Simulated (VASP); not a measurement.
# Al4W3C4 (an interface model) in VASP: single point with PBE

Aim: the single point of Al4W3C4 (an interface model) with PBE.

All numbers are computed with VASP 6.6.1; they aren't measurements. Logs are shortened: lines on timing, memory, paths and dates and some standing lists are left out, and cuts for length are marked.

## 1. The structure

The cell holds a interface, 11 atoms: a = 2.920 Å, b = 2.920 Å, c = 29.333 Å, α = 90.00°, β = 90.00°, γ = 120.00°.

The cell was built by a generator and needn't be a form met in nature.

## 2. Single point, PBE

Contents of INCAR:

```
PREC = Accurate
ENCUT = 520
EDIFF = 1E-6
ISMEAR = 1
SIGMA = 0.1
LREAL = F
LASPH = T
NELM = 100
ALGO = Fast
ISIF = 2
LWAVE = F
LCHARG = F
LDIPOL = T
IDIPOL = 3
DIPOL = 0.5 0.5 0.459
GGA = PE
NBANDS = 46
```

Contents of KPOINTS:

```
regular mesh
0
Gamma
  21 21 1
```

Contents of POSCAR:

```
Al4W3C4
1.0
    1.4602435473      2.5292160153      0.0000000000
   -2.9204870946      0.0000000000      0.0000000000
    0.0000000000      0.0000000000     29.3328597884
C W Al
4 3 4
Direct
    0.6666666667      0.3333333333      0.2045487567
    0.6666666667      0.3333333333      0.2935517191
    0.6666666667      0.3333333333      0.3884533677
    0.6666666667      0.3333333333      0.4803453939
    0.0000000000      0.0000000000      0.2418923462
    0.0000000000      0.0000000000      0.3410300747
    0.0000000000      0.0000000000      0.4393195672
    0.6666666667      0.3333333333      0.5468480259
    0.3333333333      0.6666666667      0.6247759660
    0.0000000000      1.0000000000      0.7040937731
    0.6666666667      0.3333333333      0.7831191949
```

Potentials or basis: VASP PAW PBE potentials, release 64 (C, W_sv, Al).

Started as:

```sh
$ cat potpaw_PBE.64/C/POTCAR potpaw_PBE.64/W_sv/POTCAR potpaw_PBE.64/Al/POTCAR > POTCAR
$ mpirun -np 1 vasp_std > vasp.out
```

OUTCAR:

```text
PREC = Accurate
   ENCUT = 520
   EDIFF = 1E-6
   ISMEAR = 1
   LREAL = F
   LASPH = T
   NELM = 100
   ISIF = 2
   GGA = PE

 ion  position               nearest neighbor table
   1  0.667  0.333  0.205-   5 2.01   5 2.01   5 2.01
   2  0.667  0.333  0.294-   6 2.19   6 2.19   6 2.19   5 2.27   5 2.27   5 2.27
   3  0.667  0.333  0.388-   6 2.19   6 2.19   6 2.19   7 2.25   7 2.25   7 2.25
   4  0.667  0.333  0.480-   8 1.95   7 2.07   7 2.07   7 2.07
   5  0.000  0.000  0.242-   1 2.01   1 2.01   1 2.01   2 2.27   2 2.27   2 2.27   6 2.91
   6  0.000  0.000  0.341-   3 2.19   3 2.19   3 2.19   2 2.19   2 2.19   2 2.19   7 2.88   5 2.91

   7  0.000  0.000  0.439-   4 2.07   4 2.07   4 2.07   3 2.25   3 2.25   3 2.25   6 2.88
   8  0.667  0.333  0.547-   4 1.95   9 2.84   9 2.84   9 2.84
   9  0.333  0.667  0.625-   8 2.84   8 2.84   8 2.84  10 2.87  10 2.87  10 2.87
  10  0.000  0.000  0.704-  11 2.87  11 2.87  11 2.87   9 2.87   9 2.87   9 2.87
  11  0.667  0.333  0.783-  10 2.87  10 2.87  10 2.87

  LATTYP: Found a hexagonal cell.
 ALAT       =     2.9204870946
 C/A-ratio  =    10.0438244850

  Lattice vectors:

 A1 = (   1.4602435473,   2.5292160153,   0.0000000000)
 A2 = (  -2.9204870946,   0.0000000000,   0.0000000000)
 A3 = (   0.0000000000,   0.0000000000,  29.3328597884)

Analysis of symmetry for initial positions (statically):
=====================================================================
 Subroutine PRICEL returns:
 Original cell was already a primitive cell.

 Routine SETGRP: Setting up the symmetry group for a
 hexagonal supercell.

 Subroutine GETGRP returns: Found  6 space group operations
 (whereof  6 operations were pure point group operations)
 out of a pool of 24 trial point group operations.

The static configuration has the point symmetry C_3v.

Analysis of symmetry for dynamics (positions and initial velocities):
=====================================================================
 Subroutine PRICEL returns:
 Original cell was already a primitive cell.

 Routine SETGRP: Setting up the symmetry group for a
 hexagonal supercell.

 Subroutine GETGRP returns: Found  6 space group operations
 (whereof  6 operations were pure point group operations)
 out of a pool of 24 trial point group operations.

The dynamic configuration has the point symmetry C_3v.

 Subroutine INISYM returns: Found  6 space group operations
 (whereof  6 operations are pure point group operations),
 and found     1 'primitive' translations

----------------------------------------------------------------------------------------

                                     Primitive cell

  volume of cell :     216.6684

  direct lattice vectors                    reciprocal lattice vectors
     1.460243547  2.529216015  0.000000000     0.000000000  0.395379435  0.000000000
    -2.920487095  0.000000000  0.000000000    -0.342408635  0.197689718  0.000000000
     0.000000000  0.000000000 29.332859788     0.000000000  0.000000000  0.034091459

  length of vectors
     2.920487095  2.920487095 29.332859788     0.395379435  0.395379435  0.034091459

  position of ions in fractional coordinates (direct lattice)
     0.666666667  0.333333333  0.204548757
     0.666666667  0.333333333  0.293551719
     0.666666667  0.333333333  0.388453368
     0.666666667  0.333333333  0.480345394
     0.000000000  0.000000000  0.241892346
     0.000000000  0.000000000  0.341030075
     0.000000000  0.000000000  0.439319567
     0.666666667  0.333333333  0.546848026
     0.333333333  0.666666667  0.624775966
     0.000000000  0.000000000  0.704093773
     0.666666667  0.333333333  0.783119195

  ion indices of the primitive-cell ions
   primitive index   ion index
                 1           1
                 2           2
                 3           3
                 4           4
                 5           5
                 6           6
                 7           7
                 8           8
                 9           9
                10          10
                11          11

----------------------------------------------------------------------------------------

 KPOINTS: regular mesh

Automatic generation of k-mesh.
 Grid dimensions read from file:
 generate k-points for:   21   21    1

 Generating k-lattice:

  Cartesian coordinates                     Fractional coordinates (reciprocal lattice)
     0.000000000  0.018827592  0.000000000     0.047619048  0.000000000  0.000000000
    -0.016305173  0.009413796  0.000000000    -0.000000000  0.047619048  0.000000000
     0.000000000  0.000000000  0.034091459     0.000000000  0.000000000  1.000000000

  Length of vectors
     0.018827592  0.018827592  0.034091459

  Shift w.r.t. Gamma in fractional coordinates (k-lattice)
     0.000000000  0.000000000  0.000000000

 Subroutine IBZKPT returns following result:
 ===========================================

 Found     48 irreducible k-points:

 Following reciprocal coordinates:
            Coordinates               Weight
  0.000000  0.000000  0.000000      1.000000
  0.047619  0.000000  0.000000      6.000000
  0.095238  0.000000  0.000000      6.000000
  0.142857  0.000000  0.000000      6.000000
  0.190476  0.000000  0.000000      6.000000
  0.238095  0.000000  0.000000      6.000000
[... 16 lines left out ...]
  0.142857  0.095238  0.000000     12.000000
  0.190476  0.095238  0.000000     12.000000
 [... further k-points ...]
   k-points           NKPTS =     48   k-points in BZ     NKDIM =     48   number of bands    NBANDS=     46
   number of dos      NEDOS =    301   number of ions     NIONS =     11
   total plane-waves  NPLWV = 129024
   dimension x,y,z NGX =    24 NGY =   24 NGZ =  224
   dimension x,y,z NGXF=    48 NGYF=   48 NGZF=  448
   ions per type =               4   3   4
   NGX,Y,Z   is equivalent  to a cutoff of  13.66, 13.66, 12.70 a.u.
   NGXF,Y,Z  is equivalent  to a cutoff of  27.32, 27.32, 25.39 a.u.
 SYSTEM =  unknown system
   PREC   = accura    normal or accurate (medium, high low for compatibility)
   ISTART =      0    job   : 0-new  1-cont  2-samecut
   ICHARG =      2    charge: 1-file 2-atom 10-const
   ISPIN  =      1    spin polarized calculation?
   LNONCOLLINEAR =      F non collinear calculations
   LSORBIT =      F    spin-orbit coupling
   LASPH  =      T    aspherical Exc in radial PAW
   ENCUT  =  520.0 eV  38.22 Ry    6.18 a.u.   5.43  5.43 54.54*2*pi/ulx,y,z
   NELM   =    100;   NELMIN=  2; NELMDL= -5     # of ELM steps
   EDIFF  = 0.1E-05   stopping-criterion for ELM
   LREAL  =      F    real-space projection
   EDIFFG = 0.1E-04   stopping-criterion for IOM
   NSW    =      0    number of steps for IOM
   IBRION =     -1    ionic relax: 0-MD 1-quasi-New 2-CG
   NFREE  =      0    steps in history (QN), initial steepest desc. (CG)
   ISIF   =      2    stress and relaxation
   ISYM   =      2    0-nonsym 1-usesym 2-fastsym
   POTIM  = 0.5000    time-step for ionic-motion
   TEBEG  =    0.0;   TEEND  =   0.0 temperature during run
   PSTRESS=    0.0 pullay stress
   NELECT =      70.0000    total number of electrons
   NUPDOWN=      -1.0000    fix difference up-down
   EMIN   =  10.00;   EMAX   =-10.00  energy-range for DOS
   EFERMI =   0.00;   METHOD = LEGACY
   ISMEAR =     1;   SIGMA  =   0.10  broadening in eV -4-tet -1-fermi 0-gaus
   EFERMI_NEDOS =   21; number of points for ismear=-14 and -15
   IALGO  =     68    algorithm
   IMIX   =      4    mixing-type and parameters
     AMIX     =   0.40;   BMIX     =  1.00
     AMIX_MAG =   1.60;   BMIX_MAG =  1.00
  volume/ion in A,a.u.               =      19.70       132.92
  Fermi-wavevector in a.u.,A,eV,Ry     =   1.123334  2.122794 17.168915  1.261880
  Thomas-Fermi vector in A             =   2.260000
   LORBIT       =      0    0 simple, 1 ext, 2 COOP (PROOUT), +10 PAW based schemes
   GGA     = PE    functional components
   LHFCALC =     F    Hartree Fock is set to
   AEXX    =    0.0000 exact exchange contribution
   IVDW    =     0    specifies the selected vdW correction
   LEPSILON=     F    determine dielectric tensor
   LRPA    =     F    only Hartree local field effects (RPA)
 non-spin polarized calculation
 RMM-DIIS sequential band-by-band and
 Methfessel and Paxton  Order N= 1 SIGMA  =   0.10
  energy-cutoff  :      520.00
  volume of cell :      216.67
 maximum number of plane-waves:      5977
 NGX is ok and might be reduce to    24
   NGX = 11   NGY = 11   NGZ =109

 dipolmoment           0.000000      0.000000      0.009480 electrons x Angstroem

 number of electron      70.0000004 magnetization

 dipolmoment           0.000000      0.000000     -0.088832 electrons x Angstroem

 Free energy of the ion-electron system (eV)
  ---------------------------------------------------
  ext. energy  EPLUGINS =         0.00000000
  ---------------------------------------------------
  free energy    TOTEN  =       -86.87163726 eV

  energy without entropy =      -86.87029045  energy(sigma->0) =      -86.87118832

 E-fermi :   3.6887     XC(G=0):  -8.1688

 val. band max:        3.6865829957   @ k =   0.2857   0.1905   0.0000
 cond. band min:       3.6951000914   @ k =   0.3333   0.1905   0.0000
 fundamental gap:      0.0085170957
 Fermi energy:         3.6886746752

 k-point     1 :       0.0000    0.0000    0.0000
  band No.  band energies     occupation
      1     -70.0799      2.00000
      2     -70.0540      2.00000
      3     -69.9891      2.00000
      4     -34.6028      2.00000
      5     -34.3468      2.00000
      6     -34.1586      2.00000
[... 38 lines left out ...]
     45       9.6499      0.00000
     46       9.6871      0.00000

 k-point     2 :       0.0476    0.0000    0.0000
  band No.  band energies     occupation
      1     -70.0787      2.00000
      2     -70.0528      2.00000
      3     -69.9879      2.00000
      4     -34.5994      2.00000
      5     -34.3438      2.00000
      6     -34.1561      2.00000
[... 38 lines left out ...]
     45       9.5054      0.00000
     46       9.6783      0.00000

 k-point     3 :       0.0952    0.0000    0.0000
  band No.  band energies     occupation
      1     -70.0752      2.00000
      2     -70.0491      2.00000
      3     -69.9843      2.00000
      4     -34.5894      2.00000
      5     -34.3351      2.00000
      6     -34.1500      2.00000
[... 38 lines left out ...]
     45       9.2241      0.00000
     46       9.4789      0.00000

 k-point     4 :       0.1429    0.0000    0.0000
  band No.  band energies     occupation
      1     -70.0696      2.00000
      2     -70.0434      2.00000
      3     -69.9787      2.00000
      4     -34.5738      2.00000
      5     -34.3217      2.00000
      6     -34.2063      2.00000
[... 920 lines left out ...]
     45       9.0882      0.00000
     46       9.7406      0.00000

 k-point    23 :       0.1429    0.0952    0.0000
  band No.  band energies     occupation
      1     -70.0597      2.00000
      2     -70.0331      2.00000
      3     -69.9687      2.00000
      4     -34.5459      2.00000
      5     -34.3485      2.00000
      6     -34.2965      2.00000
[... 38 lines left out ...]
     45       8.7570      0.00000
     46       8.8522      0.00000

 k-point    24 :       0.1905    0.0952    0.0000
  band No.  band energies     occupation
      1     -70.0521      2.00000
      2     -70.0252      2.00000
      3     -69.9610      2.00000
      4     -34.5243      2.00000
      5     -34.4546      2.00000
      6     -34.3541      2.00000
[... 38 lines left out ...]
     45       8.4240      0.00000
     46       8.6333      0.00000

 [... further k-points ...]

------------------------ aborting loop because EDIFF is reached ----------------------------------------

 vacuum level on the upper side and lower side of the slab       (xc-potential included)        -1.557         0.715

  FORCE on cell =-STRESS in cart. coord.  units (eV):
  Direction    XX          YY          ZZ          XY          YZ          ZX
  --------------------------------------------------------------------------------------
  -------------------------------------------------------------------------------------
  Total        5.6502636      5.6502636      0.4240137      0.0000000      0.0000000      0.0000000
  in kB       41.7814653     41.7814653      3.1354138      0.0000000      0.0000000      0.0000000
  external PRESSURE =      28.8994481 kB  Pullay stress =       0.0000000 kB

 VOLUME and BASIS-vectors are now :
 -----------------------------------------------------------------------------
  energy-cutoff  :      520.00
  volume of cell :      216.67
      direct lattice vectors                 reciprocal lattice vectors
     1.460243547  2.529216015  0.000000000     0.000000000  0.395379435  0.000000000
    -2.920487095  0.000000000  0.000000000    -0.342408635  0.197689718  0.000000000
     0.000000000  0.000000000 29.332859788     0.000000000  0.000000000  0.034091459

 POSITION                                       TOTAL-FORCE (eV/Angst)
 -----------------------------------------------------------------------------------
      0.00000      1.68614      6.00000        -0.000000     -0.000000     -0.069717
      0.00000      1.68614      8.61071        -0.000000     -0.000000     -0.039393
      0.00000      1.68614     11.39445         0.000000      0.000000      0.017818
      0.00000      1.68614     14.08990         0.000000     -0.000000      0.036863
      0.00000      0.00000      7.09539         0.000000     -0.000000      0.035114
      0.00000      0.00000     10.00339        -0.000000     -0.000000      0.018297
      0.00000      0.00000     12.88650        -0.000000      0.000000      0.004911
      0.00000      1.68614     16.04062        -0.000000      0.000000     -0.028775
     -1.46024      0.84307     18.32647        -0.000000      0.000000      0.063355
      0.00000      0.00000     20.65308        -0.000000      0.000000     -0.084961
      0.00000      1.68614     22.97113        -0.000000      0.000000      0.046488
 -----------------------------------------------------------------------------------
    total drift:                               -0.000000     -0.000000     -0.001599

  FREE ENERGIE OF THE ION-ELECTRON SYSTEM (eV)
  ---------------------------------------------------
  free  energy   TOTEN  =       -86.8716372578 eV

  energy  without entropy=      -86.8702904455  energy(sigma->0) =      -86.87118832

 vacuum level on the upper side and lower side of the slab         7.371         9.696
```

Run time: 25 min. Hardware: 1 thread of Intel Xeon Platinum 8375C at 2.90GHz (Ice Lake), shared host; peak memory 0.62 GiB.

Results:

```yaml
Free_energy: -86.8716 eV
Largest_force: 0.085 eV/Å
Band_gap_on_the_k_mesh: none (metal or under the smearing width)
```

Forces on the atoms (eV/Å):
```
C    0.000  0.000 -0.070
C    0.000  0.000 -0.039
C    0.000  0.000  0.018
C    0.000  0.000  0.037
W    0.000  0.000  0.035
W    0.000  0.000  0.018
W    0.000  0.000  0.005
Al   0.000  0.000 -0.029
Al   0.000  0.000  0.063
Al   0.000  0.000 -0.085
Al   0.000  0.000  0.046
```

Spin-orbit coupling is left out, which matters for the levels of W.
